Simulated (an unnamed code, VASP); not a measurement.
# WSeS: VASP beside the unnamed code, part 2 of 2

Wanted: the spread between two codes on one cell, functional and k mesh. Of the first pair: The structure shown is the start of the unnamed-code relaxation below; VASP solves that cell, so the two are compared at the walk's first step.

VASP 6.6.1 and the unnamed code.

So far. Step 4 (Side by side): The forces differ by 19 meV/Å r.m.s., which is 1.8 % of the r.m.s. force of 1.061 eV/Å (both taken over all components). Where the cell holds vacuum, a pressure given here is an average over it and none of the material. Step 5 (unnamed code: relaxation, LDA): This is the run of step 2 again, met here at its other cell.

## Step 6: VASP: single point, LDA, relaxed cell, pair 2

Level of this step: LDA, no spin polarisation; plane waves and PAW (W, S, Se) (VASP).

The same cell, functional (in two slightly different forms), mesh and smearing now go to VASP, with its own data sets.

The input, INCAR:

```
SYSTEM = WSeS
PREC = Accurate
ENCUT = 520
EDIFF = 1E-06
NELM = 120
ISMEAR = -1
SIGMA = 0.02
LREAL = .FALSE.
ALGO = Normal
GGA = PW92
NBANDS = 15
LASPH = .TRUE.
LORBIT = 11
LWAVE = .FALSE.
LCHARG = .FALSE.
ISIF = 2
LDIPOL = .TRUE.
IDIPOL = 3
DIPOL = 0.5 0.5 0.5
LVHAR = .TRUE.
GGA_COMPAT = .FALSE.
EFERMI = MIDGAP
NELMDL = -8
KPAR = 2
```

The input, POSCAR:

```
WSeS
1.0
    3.1853941413      0.0000000000      0.0000000000
   -1.5926970707      2.7586322474      0.0000000000
    0.0000000000      0.0000000000     33.7000000000
W S Se
1 1 1
Direct
    0.3333333333      0.6666666667      0.5016962157
    0.6666666666      0.3333333334      0.5470084186
    0.6666666666      0.3333333334      0.4512953657
```

The input, KPOINTS:

```
Automatic mesh
0
Gamma
9 9 1
0 0 0
```

PAW data sets: W, S and Se (LDA family, release 64).

Run with:

```sh
> mpirun -np 2 vasp_std
```

Numbers of over 12 decimals in the logs are rounded to 6 here.

What it wrote:

```text
[banner, memory and clock lines left out]
running    2 mpi-ranks, on    1 nodes
[...]
[... a notice as in an earlier step ...]

 LDA part: xc-table for (Slater(with rela. corr.)+PW92), standard interpolation
 POSCAR, INCAR and KPOINTS ok, starting setup
[...]
entering main loop
       N       E                     dE             d eps       ncg     rms          rms(c)
DAV:   1     0.137863446347E+03    0.13786E+03   -0.54635E+03   360   0.825E+02
DAV:   2    -0.780260724437E+01   -0.14567E+03   -0.13287E+03   629   0.151E+02
DAV:   3    -0.260072048033E+02   -0.18205E+02   -0.18075E+02   521   0.698E+01
DAV:   4    -0.263901659226E+02   -0.38296E+00   -0.38120E+00   479   0.130E+01
[...]
DAV:  24    -0.251910211969E+02   -0.32977E-05   -0.48401E-08   362   0.765E-04    0.314E-04
DAV:  25    -0.251910240308E+02   -0.28339E-05   -0.67927E-08   327   0.645E-04    0.198E-04
DAV:  26    -0.251910246311E+02   -0.60032E-06   -0.11768E-08   362   0.328E-04
   1 F= -.25191025E+02 E0= -.25191025E+02  d E =-.396661E-21
```

OUTCAR, selected parts (step 6):

```text
  Total       -0.0711286     -0.0711286     -0.0375237      0.0000000      0.0000000     -0.0000000
  in kB       -0.3848291     -0.3848291     -0.2030156      0.0000000      0.0000000     -0.0000000
  external PRESSURE =      -0.3242246 kB  Pullay stress =       0.0000000 kB

 POSITION                                       TOTAL-FORCE (eV/Angst)
 -----------------------------------------------------------------------------------
     -0.00000      1.83909     16.90716         0.000000     -0.000000      0.031220
      1.59270      0.91954     18.43418        -0.000000      0.000000     -0.022871
      1.59270      0.91954     15.20865         0.000000     -0.000000     -0.008349
 -----------------------------------------------------------------------------------
    total drift:                                0.000000     -0.000000     -0.000148

  FREE ENERGIE OF THE ION-ELECTRON SYSTEM (eV)
  ---------------------------------------------------
  free  energy   TOTEN  =       -25.1910246311 eV

  energy  without entropy=      -25.1910246311  energy(sigma->0) =      -25.19102463

[... 1 part as in an earlier step ...]

[... 2 further parts left out ...]
[key lines of the parts left out:]
E-fermi :  -2.6343
```

## Step 7: Side by side

What differs besides the data sets and the points named for the pairs above, as far as they apply: the data sets hold 36 valence electrons in the unnamed code (on its PAW soft_1 files) and 18 in VASP. Total energies have different zeros and are not compared.

Both answers:

```tsv
quantity	unnamed code	VASP	difference
gap on the k mesh (eV)	1.883	1.884	-0.001
```

The largest component of a force difference here is 34 meV/Å. A gap on the mesh is an upper bound, since the band edges may lie between its points; neither run holds spin-orbit coupling, which can move the band edges of a compound of W. Where the cell holds vacuum, a pressure given here is an average over it and none of the material.

## Step 8: Further runs

Further runs change the set-up of one program: the unnamed code's method, potentials or start, or VASP's data sets, cutoff or form of LDA. The table gives the unnamed code less VASP for each quantity, since a change that brings one quantity closer may part another.

```tsv
run	r.m.s. force difference (meV/Å)	gap on the k mesh (eV)
as above	14	-0.0014
VASP with the data sets W, S and Se_sv_GW and a cutoff of 620 eV	12	-0.0030
```

## Step 9: unnamed code: relaxation, LDA

The two programs are compared at the cell with which this relaxation starts, whose forces are those of its first step. This pair takes another cell of the material, with 6 atoms against 3 for the pair before.

The structure compared here is the start of the unnamed-code relaxation; VASP solves that cell, so the two are compared at the walk's first step.

The input, input.yaml:

```yaml
crystal:
  lattice:
    - [3.2525, 0.0, 0.0]
    - [-1.62625, 2.8167476258, 0.0]
    - [0.0, 0.0, 46.3]
  atoms:
    - { symbol: W, position: [0.3333333333, 0.6666666667, 0.4320734341] }
    - { symbol: S, position: [0.6666666667, 0.3333333333, 0.467062635] }
    - { symbol: Se, position: [0.6666666667, 0.3333333333, 0.3970842333] }
    - { symbol: W, position: [0.6666666667, 0.3333333333, 0.5679265659] }
    - { symbol: S, position: [0.3333333333, 0.6666666667, 0.6029157667] }
    - { symbol: Se, position: [0.3333333333, 0.6666666667, 0.532937365] }
  periodic: [true, true, false]
kpoints:
  mp_grid: { grid: [9, 9, 1] }
hamiltonian:
  xc: lda
  pseudopotentials: { kind: paw, paw: { folder: soft_1 }, xc_functional: pbe }
scf:
  occupations: { method: fermi_dirac, width: 0.02 }
relax:
  f_tol: 0.01
  max_steps: 100
  cell: {}
```

Run with:

```sh
> dft run input.yaml --threads 3 --pin off --max-ram 92160MiB --backend cuda --events-out ev --progress --plain --runs-dir out --devices 1 --max-vram 13GiB
```

What it wrote:

```text
GPUs: using 1 of 1 available (devices: 1).
[...]
GPU FFT provider: cuFFT
GPU libraries: cuBLAS 13.8.2, cuFFT 12.4.0, cuSOLVER 12.3.4
Crystal: 6 atoms, lattice volume = 424.176 Å³
Basis set: ecut = 420 eV, 8435 PW (Γ)
Bands: 44, of which v1, the nominal top of the filled ones, is band 36 counted from 1 (35 counted from 0)
Symmetry: 6 space group operations
[...]
cell:  # Å, volume = 407.1252 Å³
    - [3.186458, 0.0, 0]
    - [-1.593229, 2.759554, 0]
    - [0, 0, 46.3]
  atoms:
    - { symbol: W, position: [0.333333, 0.666667, 0.433895] }
    - { symbol: S, position: [0.666667, 0.333333, 0.466930] }
    - { symbol: Se, position: [0.666667, 0.333333, 0.397226] }
    - { symbol: W, position: [0.666667, 0.333333, 0.568574] }
    - { symbol: S, position: [0.333333, 0.666667, 0.601540] }
    - { symbol: Se, position: [0.333333, 0.666667, 0.531835] }
[key lines of the parts left out:]
SCF converged after 8 iterations
Free energy (F): -32771.400273 eV
Fermi energy:    -4.711773 eV
P = ½ c Tr σ = -0.0059 N/m
```

The job ended after 20 s (1 × NVIDIA H100 80GB HBM3 (shared by up to 6 runs) with 3 threads of AMD EPYC 7R13 (Zen 3), shared host; peak memory 1 GiB).

## Step 10: VASP: single point, LDA, start cell, pair 3

The same cell, functional (in two slightly different forms), mesh and smearing now go to VASP, with its own data sets.

Changes to INCAR since step 6:

```diff
@@ -10,3 +10,3 @@
 GGA = PW92
-NBANDS = 15
+NBANDS = 24
 LASPH = .TRUE.
```

The input, POSCAR:

```
WSeS
1.0
    3.2525000000      0.0000000000      0.0000000000
   -1.6262500000      2.8167480000      0.0000000000
    0.0000000000      0.0000000000     46.3000000000
W S Se
2 2 2
Direct
    0.3333333333      0.6666666667      0.4320734341
    0.6666666666      0.3333333334      0.5679265659
    0.6666666666      0.3333333334      0.4670626350
    0.3333333333      0.6666666667      0.6029157667
    0.6666666666      0.3333333334      0.3970842333
    0.3333333333      0.6666666667      0.5329373650
```

KPOINTS is that of step 6.

Run with:

```sh
> mpirun -np 2 vasp_std
```

What it wrote:

```text
[banner, memory and clock lines left out]
running    2 mpi-ranks, on    1 nodes
[...]
[... a notice as in an earlier step ...]

 LDA part: xc-table for (Slater(with rela. corr.)+PW92), standard interpolation
 POSCAR, INCAR and KPOINTS ok, starting setup
[...]
entering main loop
       N       E                     dE             d eps       ncg     rms          rms(c)
DAV:   1     0.284973610314E+03    0.28497E+03   -0.11834E+04   584   0.109E+03
DAV:   2    -0.992700082368E+01   -0.29490E+03   -0.28177E+03   920   0.203E+02
DAV:   3    -0.515418509217E+02   -0.41615E+02   -0.41383E+02   736   0.905E+01
DAV:   4    -0.526730231333E+02   -0.11312E+01   -0.11250E+01   808   0.187E+01
[...]
DAV:  28    -0.501572640756E+02   -0.18096E-05   -0.30847E-08   344   0.520E-04    0.559E-04
DAV:  29    -0.501572651891E+02   -0.11135E-05   -0.19425E-08   304   0.495E-04    0.135E-04
DAV:  30    -0.501572656124E+02   -0.42331E-06   -0.80751E-09   288   0.277E-04
   1 F= -.50157266E+02 E0= -.50157266E+02  d E =-.175640E-12
```

Hardware: 2 MPI ranks of AMD EPYC 9R45 (Zen 5), shared host.

OUTCAR, selected parts (step 10):

```text
  Total       -4.8561705     -4.8561718     -3.4260137      0.0000000      0.0000000     -0.0000000
  in kB      -18.3424870    -18.3424919    -12.9405696      0.0000000      0.0000000     -0.0000000
  external PRESSURE =     -16.5418495 kB  Pullay stress =       0.0000000 kB

 POSITION                                       TOTAL-FORCE (eV/Angst)
 -----------------------------------------------------------------------------------
     -0.00000      1.87783     20.00500         0.000000      0.000000      2.462124
      1.62625      0.93892     26.29500         0.000000      0.000000      2.551033
      1.62625      0.93892     21.62500        -0.000000      0.000000     -1.699383
     -0.00000      1.87783     27.91500         0.000000      0.000000     -1.790888
      1.62625      0.93892     18.38500        -0.000000      0.000000     -0.729872
     -0.00000      1.87783     24.67500        -0.000000     -0.000000     -0.793014
 -----------------------------------------------------------------------------------
    total drift:                                0.000000     -0.000000     -0.000020

  FREE ENERGIE OF THE ION-ELECTRON SYSTEM (eV)
  ---------------------------------------------------
  free  energy   TOTEN  =       -50.1572656124 eV

  energy  without entropy=      -50.1572656124  energy(sigma->0) =      -50.15726561

[... 3 further parts left out ...]
[key lines of the parts left out:]
E-fermi :  -1.8387
```

## Step 11: Differences

What differs besides the data sets and the points named for the pairs above, as far as they apply: the data sets hold 72 valence electrons in the unnamed code (on its PAW soft_1 files) and 36 in VASP. Total energies have different zeros and are not compared.

Forces (eV/Å; atoms numbered as in POSCAR):

```tsv
atom	unnamed code x, y, z	VASP x, y, z
W1	0.000, 0.000, 2.424	0.000, 0.000, 2.462
W2	0.000, 0.000, 2.511	0.000, 0.000, 2.551
S3	0.000, 0.000, -1.657	0.000, 0.000, -1.699
S4	0.000, 0.000, -1.748	0.000, 0.000, -1.791
Se5	0.000, 0.000, -0.733	0.000, 0.000, -0.730
Se6	0.000, 0.000, -0.796	0.000, 0.000, -0.793
```

The forces differ by 19 meV/Å r.m.s., which is 1.8 % of the r.m.s. force of 1.050 eV/Å (both taken over all components). Where the cell holds vacuum, a pressure given here is an average over it and none of the material.

## Step 12: Outcome

```yaml
r_m_s_force_difference_single_point_lda_start_cell_pair_1: 1.8 % of the r.m.s. force
r_m_s_force_difference_single_point_lda_relaxed_cell_pair_2: 14 meV/Å
r_m_s_force_difference_single_point_lda_start_cell_pair_3: 1.8 % of the r.m.s. force
```

**Reading.** The r.m.s. force difference is 14 meV/Å (single point, LDA, relaxed cell, pair 2), beyond the 12 meV/Å picked in this series as the mark of a large difference. The data sets hold unlike numbers of valence electrons (36 in the unnamed code and 18 in VASP and 72 in the unnamed code and 36 in VASP), so part of the differences may come from the potentials. Single point, LDA, relaxed cell, pair 2, VASP with the data sets W, S and Se_sv_GW and a cutoff of 620 eV: the difference in gap on the k mesh goes from -0.0014 to -0.0030 eV. 3 further pairs of this series are not shown here. Such differences can come from data sets, numerical settings and the points named under the comparisons, not from the functional's error against experiment.

[Lines on the potential files, build, host, timing and source positions are cut from VASP's logs without a mark.]

[Logs are printed without paths, hosts, clocks, repeated set-up lines and the standing remarks that a program may print on its own settings, such as how far it seeks lower states.]

[Hosts, paths, dates, database ids (printed as entryN), source tags and the programs' standing remarks are cut or masked in the printed files.]

[VASP runs that did not converge can be left out without a line of their own.]
